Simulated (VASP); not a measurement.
OSZICAR of a VASP run on Ge$_{43}$H$_{16}$Sb:

### OSZICAR
```
       N       E                     dE             d eps       ncg     rms          rms(c)
DAV:   1    -0.245208140729E+03   -0.24521E+03   -0.71397E-05  3368   0.365E-02    0.811E-03
DAV:   2    -0.245208139515E+03    0.12137E-05   -0.11522E-04  3480   0.647E-02    0.802E-03
DAV:   3    -0.245208123303E+03    0.16212E-04   -0.28469E-05  3272   0.357E-02    0.265E-03
DAV:   4    -0.245208123302E+03    0.16353E-08   -0.12768E-05  2984   0.768E-03    0.264E-03
DAV:   5    -0.245208123369E+03   -0.66852E-07   -0.12678E-06  1880   0.247E-03
   1 F= -.24520812E+03 E0= -.24520521E+03  d E =-.582255E-02  mag=     1.0000
```

Problem. Which electronic solver shows in the log?

Solution. It is blocked Davidson (ALGO = Normal, or the opening steps of other solvers). The INCAR had ALGO = Normal.

Problem. How was spin treated?

Solution. Collinear spin (ISPIN = 2): the summary line carries one mag value, 1.00 μB in the cell.

Problem. Can the final energy be trusted as converged?

Solution. Self-consistency was reached. It stopped with EDIFF = 1E-6, NELM = 100 (PBE GGA, plane waves, VASP's PBE PAW potentials (set 64)). This is a static run at fixed geometry, where forces of up to 0.08 eV/Å remain, so the energy is not that of a fully relaxed structure.

The cell is a thin slab with vacuum, built from Ge (diamond). The total moment is imposed (NUPDOWN), so this need not be the lowest spin state.
